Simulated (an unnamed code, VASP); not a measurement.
# Ti9Al44O84 (glassy 29TiO2-71Al2O3 (mol %)): VASP beside the unnamed code, part 2 of 2

Wanted: the spread between two codes on one cell, functional and k mesh. Of the first pair: The structure shown is the start of the unnamed-code relaxation below; VASP solves that cell, so the two are compared at the walk's first step.

VASP 6.6.1 and the unnamed code.

So far. Step 3 (VASP: single point, LDA, start cell, pair 1): The run ends at a pressure of -5.19 GPa, with forces up to 0.32 eV/Å.

## (6) VASP: single point, LDA, relaxed atoms in a fixed cell, pair 2

Level of this step: LDA, no spin polarisation; plane waves and PAW (Ti_sv, Al, O) (VASP).

The same cell, functional (in two slightly different forms) and mesh now go to VASP, with its own data sets.

File INCAR:

```
SYSTEM = Ti9Al44O84
PREC = Accurate
ENCUT = 600
EDIFF = 1E-06
NELM = 120
ISMEAR = 0
SIGMA = 0.01
LREAL = Auto
ALGO = Normal
GGA = PW92
NBANDS = 480
LASPH = .TRUE.
LORBIT = 11
LWAVE = .FALSE.
LCHARG = .FALSE.
ISIF = 2
GGA_COMPAT = .FALSE.
EFERMI = MIDGAP
NCORE = 4
```

File POSCAR:

```
Ti9Al44O84
1.0
   10.9378000000     -0.1402000000     -0.2120600000
   -0.1402000000     11.4127300000      0.0666600000
   -0.2120600000      0.0666600000     11.6724700000
Ti Al O
9 44 84
Direct
    0.1733900000      0.9406800000      0.4480600000
    0.7881800000      0.6604300000      0.0295500000
    0.3659000000      0.6419900000      0.2092400000
    0.2121900000      0.9630400000      0.0738600000
    0.1037000000      0.8775000000      0.8406000000
    0.9382400000      0.0514400000      0.6246800000
    0.5855800000      0.2877400000      0.8748000000
    0.8802400000      0.5972300000      0.3146600000
    0.0092800000      0.6257600000      0.8622800000
    0.5637200000      0.5553400000      0.4103800000
    0.3192800000      0.3255800000      0.4375800000
    0.7062200000      0.9429500000      0.0790200000
    0.4780900000      0.1023600000      0.5051100000
    0.2161200000      0.1353900000      0.6266700000
    0.9330500000      0.0332400000      0.0527300000
    0.0948400000      0.1144200000      0.2722200000
    0.3618600000      0.0295500000      0.8550600000
    0.6733500000      0.7514300000      0.3103400000
    0.1654400000      0.4639800000      0.0423200000
    0.9517400000      0.3219100000      0.2131000000
    0.8011300000      0.1631600000      0.3840200000
    0.5435000000      0.2949700000      0.3342500000
    0.8869800000      0.9178300000      0.2983000000
    0.1253900000      0.2324400000      0.0671400000
    0.3698900000      0.0934700000      0.2792100000
    0.7133600000      0.2620800000      0.1402200000
    0.3338400000      0.5650500000      0.5513800000
    0.4754100000      0.8658600000      0.1444600000
    0.0912100000      0.6955500000      0.1346600000
    0.5009000000      0.1078800000      0.0739000000
[... 101 atom lines left out ...]
    0.3363700000      0.5521000000      0.9054000000
    0.8144200000      0.1129900000      0.7177600000
    0.7797500000      0.0117900000      0.3559500000
    0.4151700000      0.2101800000      0.4022500000
    0.6124200000      0.8258800000      0.4286300000
    0.6020800000      0.2407700000      0.0198000000
```

File KPOINTS:

```
Automatic mesh
0
Gamma
1 1 1
0 0 0
```

The projector-augmented-wave data sets are Ti_sv, Al and O (LDA family, release 64).

Started as:

```
> mpirun -np 16 vasp_gam
```

Log:

```text
[banner, memory and clock lines left out]
running   16 mpi-ranks, on    1 nodes
[...]
[... a notice as in an earlier step ...]

 LDA part: xc-table for (Slater(with rela. corr.)+PW92), standard interpolation
 POSCAR, INCAR and KPOINTS ok, starting setup
[...]
entering main loop
       N       E                     dE             d eps       ncg     rms          rms(c)
DAV:   1     0.954701695752E+04    0.95470E+04   -0.45774E+05   960   0.184E+03
DAV:   2     0.619138749252E+02   -0.94851E+04   -0.89064E+04  1104   0.474E+02
DAV:   3    -0.125729554117E+04   -0.13192E+04   -0.12943E+04  1072   0.188E+02
DAV:   4    -0.133944450362E+04   -0.82149E+02   -0.81656E+02  1336   0.474E+01
[...]
DAV:  19    -0.114975535420E+04    0.72562E-05   -0.26908E-05  1128   0.114E-02    0.107E-02
DAV:  20    -0.114975535147E+04    0.27219E-05   -0.74821E-06  1064   0.881E-03    0.569E-03
DAV:  21    -0.114975535116E+04    0.31911E-06   -0.33255E-06   888   0.472E-03
   1 F= -.11497554E+04 E0= -.11497554E+04  d E =0.000000E+00
```

OUTCAR, selected parts (step 6):

```text
  Total      -31.1480851    -28.6053630    -27.1800361      2.7255264     -2.4365893     -1.3792433
  in kB      -34.2684430    -31.4709956    -29.9028822      2.9985646     -2.6806824     -1.5174133
  external PRESSURE =     -31.8807736 kB  Pullay stress =       0.0000000 kB

 POSITION                                       TOTAL-FORCE (eV/Angst)
 -----------------------------------------------------------------------------------
      1.66961     10.74129      5.25590         0.080385      0.050673     -0.043008
      8.52210      7.42878      0.22180         0.038225     -0.180732     -0.028195
      3.86776      7.28951      2.40755         0.046342     -0.037818     -0.090815
[...]
4.78308      7.24698      5.53707        -0.016520      0.032074     -0.001955
      5.86694     10.87904      0.23385        -0.026607     -0.003781     -0.036544
      2.21480      4.20150      9.13711         0.004950      0.037922     -0.017839
      4.65872     10.81213      9.00070         0.057048     -0.031073     -0.022600
      2.17569      6.76434      1.30421         0.023812      0.003798     -0.000022
      6.62985      4.17713      2.35484        -0.002166      0.001007     -0.005169
      0.41303      2.83357      3.95203        -0.009313      0.023236      0.005760
      9.09706      3.83244      0.62833         0.010208     -0.003047      0.018006
      3.23954      6.73795      8.09763        -0.011102      0.030715      0.025554
      0.10493     11.25612      3.87357         0.022878     -0.017087      0.019310
[...]
-----------------------------------------------------------------------------------
    total drift:                               -0.001304     -0.042128     -0.031965

  FREE ENERGIE OF THE ION-ELECTRON SYSTEM (eV)
  ---------------------------------------------------
  free  energy   TOTEN  =     -1149.7553511555 eV

  energy  without entropy=    -1149.7553511555  energy(sigma->0) =    -1149.75535116

[... 3 further parts left out ...]
[key lines of the parts left out:]
E-fermi :   5.2506
```

The run ends at a pressure of -3.19 GPa, with forces up to 0.24 eV/Å.

## (7) Side by side

What differs besides the data sets and the points named for the pairs above, as far as they apply: the cutoff is 420 eV in the unnamed code and 600 eV in VASP (PREC = Accurate, projectors in real space). Total energies have different zeros and are not compared.

Both answers:

```
              quantity  unnamed  VASP  difference
        pressure (GPa)   -3.60  -3.19       -0.41
gap on the k mesh (eV)   2.767  2.732      +0.036
```

Forces on 7 of the 137 atoms, those with the largest forces and the largest differences (eV/Å; atoms numbered as in POSCAR):

```
atom         unnamed x, y, z            VASP x, y, z
 Ti5   0.010, -0.006, -0.021    0.085, -0.144, 0.091
 Ti6    0.007, -0.011, 0.020     0.178, 0.141, 0.075
 Ti8    -0.007, 0.013, 0.005    -0.097, 0.204, 0.070
 O91   0.005, -0.004, -0.009   -0.090, 0.130, -0.119
 O99  -0.006, -0.004, -0.003  -0.155, -0.153, -0.085
O120    0.002, 0.005, -0.002   0.050, -0.184, -0.038
O126    0.004, -0.004, 0.000   -0.069, 0.196, -0.021
```

The forces differ by 39 meV/Å r.m.s., where the r.m.s. force is 0.005 eV/Å in the unnamed code and 0.039 eV/Å in VASP: the atoms lie near their places of rest in the unnamed code, so a percentage would say little (all taken over all components). A gap on the mesh is an upper bound, since the band edges may lie between its points.

## (8) Outcome

```yaml
r_m_s_force_difference_single_point_lda_start_cell_pair_1: 37 meV/Å
r_m_s_force_difference_single_point_lda_relaxed_atoms_in_a_fixed_cell_pair_2: 39 meV/Å
```

In words: The r.m.s. force difference is 39 meV/Å (single point, LDA, relaxed atoms in a fixed cell, pair 2), beyond the 12 meV/Å picked in this series as the mark of a large difference. What causes the difference of the single point, LDA, start cell, pair 1 pair stays open here. What causes the difference of the single point, LDA, relaxed atoms in a fixed cell, pair 2 pair stays open here. How closely two codes agree says nothing of how well the functional describes the real material.

[Lines on the potential files, build, host, timing and source positions are cut from VASP's logs without a mark.]

[Logs are printed without paths, hosts, clocks, repeated set-up lines and the standing remarks that a program may print on its own settings, such as how far it seeks lower states.]

[Hosts, paths, dates, database ids (printed as entryN), source tags and the programs' standing remarks are cut or masked in the printed files.]

[VASP runs that did not converge can be left out without a line of their own.]
